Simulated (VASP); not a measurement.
VASP ran on this input.

### POSCAR
```
EuO
1
    0.0000000000     2.5700000000     2.5700000000
    2.5700000000     0.0000000000     2.5700000000
    2.5700000000     2.5700000000     0.0000000000
Eu O
1 1
Direct
 -0.0136186770   0.0136186770   0.0330739300
  0.5000000000   0.5000000000   0.5000000000
```

KPOINTS:
```
Automatic mesh
0
Gamma
7 7 7
0 0 0
```

**INCAR**
```
SYSTEM = EuO
PREC = Accurate
ENCUT = 520
EDIFF = 1E-6
NELM = 100
ALGO = Normal
LREAL = .FALSE.
LASPH = .TRUE.
ISMEAR = 0
SIGMA = 0.05
GGA = PE
LMAXMIX = 6
LWAVE = .FALSE.
LCHARG = .FALSE.
ISIF = 2
IBRION = 2
NSW = 2
EDIFFG = -0.01
```

POTCAR, in this order: Eu_2 O (PBE.64 set). Program: vasp_std.

Output

File standard output:
```
 POSCAR found type information on POSCAR EuO
 POSCAR found :  2 types and       2 ions
 Reading from existing POTCAR
 Reading from existing POTCAR
 LDA part: xc-table for (Slater+PW92), standard interpolation
 POSCAR, INCAR and KPOINTS ok, starting setup
 WAVECAR not read
 entering main loop
       N       E                     dE             d eps       ncg     rms          rms(c)
DAV:   1     0.957174362974E+02    0.95717E+02   -0.61976E+03  2288   0.120E+03
DAV:   2    -0.528887462236E+01   -0.10101E+03   -0.95521E+02  3411   0.326E+02
DAV:   3    -0.149077321332E+02   -0.96189E+01   -0.93584E+01  3486   0.981E+01
DAV:   4    -0.150602443258E+02   -0.15251E+00   -0.15215E+00  3441   0.108E+01
DAV:   5    -0.150617602796E+02   -0.15160E-02   -0.15155E-02  3273   0.862E-01    0.140E+01
DAV:   6    -0.132460756210E+02    0.18157E+01   -0.13863E+01  3526   0.290E+01    0.143E+01
DAV:   7    -0.131179236781E+02    0.12815E+00   -0.72214E-01  3459   0.764E+00    0.837E+00
DAV:   8    -0.131253721538E+02   -0.74485E-02   -0.84869E-02  3456   0.401E+00    0.574E-01
DAV:   9    -0.131251625316E+02    0.20962E-03   -0.27484E-03  2807   0.557E-01    0.113E-01
DAV:  10    -0.131256631002E+02   -0.50057E-03   -0.71564E-04  3350   0.309E-01    0.733E-02
DAV:  11    -0.131256904651E+02   -0.27365E-04   -0.68001E-05  3540   0.108E-01    0.289E-02
DAV:  12    -0.131256966975E+02   -0.62324E-05   -0.10660E-05  2548   0.306E-02    0.254E-03
DAV:  13    -0.131256967549E+02   -0.57419E-07   -0.24064E-07  1937   0.608E-03
   1 F= -.13125697E+02 E0= -.13125697E+02  d E =-.131257E+02
 bond charge predicted
       N       E                     dE             d eps       ncg     rms          rms(c)
DAV:   1    -0.131263449088E+02   -0.64821E-03   -0.24169E-01  2535   0.503E+00    0.141E-01
DAV:   2    -0.131270799969E+02   -0.73509E-03   -0.77792E-03  3086   0.104E+00    0.938E-02
DAV:   3    -0.131270550359E+02    0.24961E-04   -0.12120E-04  3174   0.162E-01    0.489E-02
DAV:   4    -0.131270514316E+02    0.36042E-05   -0.44408E-05  2935   0.870E-02    0.697E-03
DAV:   5    -0.131270516907E+02   -0.25905E-06   -0.86866E-06  2491   0.360E-02
   2 F= -.13127052E+02 E0= -.13127052E+02  d E =-.135494E-02
 ZBRENT: can't locate minimum, use default step
 trial-energy change:   -0.001355  1 .order   -0.001353   -0.001453   -0.001254
```

OUTCAR:
```
------------------------ aborting loop because EDIFF is reached ----------------------------------------
  FORCE on cell =-STRESS in cart. coord.  units (eV):
  Direction    XX          YY          ZZ          XY          YZ          ZX
  --------------------------------------------------------------------------------------
  Total       -1.6089990     -1.8012334     -1.8436284      0.0020509      0.0000000      0.0000000
  in kB      -75.9341228    -85.0063186    -87.0070815      0.0967887      0.0000000      0.0000000
  external PRESSURE =     -82.6491743 kB  Pullay stress =       0.0000000 kB
  volume of cell :       33.95
      direct lattice vectors                 reciprocal lattice vectors
     0.000000000  2.570000000  2.570000000    -0.194552529  0.194552529  0.194552529
     2.570000000  0.000000000  2.570000000     0.194552529 -0.194552529  0.194552529
     2.570000000  2.570000000  0.000000000     0.194552529  0.194552529 -0.194552529
  FREE ENERGIE OF THE ION-ELECTRON SYSTEM (eV)
  ---------------------------------------------------
  free  energy   TOTEN  =       -13.1270516907 eV

  energy  without entropy=      -13.1270516907  energy(sigma->0) =      -13.12705169
```
(Selected blocks of OUTCAR.)

Task: Read input and log: which fault does this run have?
A. NBANDS is too small to hold all electrons
B. LDA potentials were taken and GGA is not set, so the run is LDA and not PBE
C. EDIFFG is positive, so the stop tests the energy change and not the forces
D. NSW is too small for the relaxation to finish

Result: D, NSW is too small for the relaxation to finish. The run did not converge; its last values are not results. Against the sound run, the energy per atom (σ→0) rises by 0.003 eV/atom; the pressure rises by 0.31 GPa; the band gap increases by 0.06 eV.

To mend it, set NSW = 40.

The mended run (PBE GGA, plane waves, VASP's PBE PAW potentials (set 64)) converges, and its OSZICAR ends with
```
   5 F= -.13132625E+02 E0= -.13132625E+02  d E =-.692844E-02
```

The compound is EuO in the rock salt structure. In the starting cell atoms are displaced from their ideal sites. The 4f electrons are frozen in the core of the lanthanide potential, so 4f levels, which can set the real gap, and their magnetism are missing.
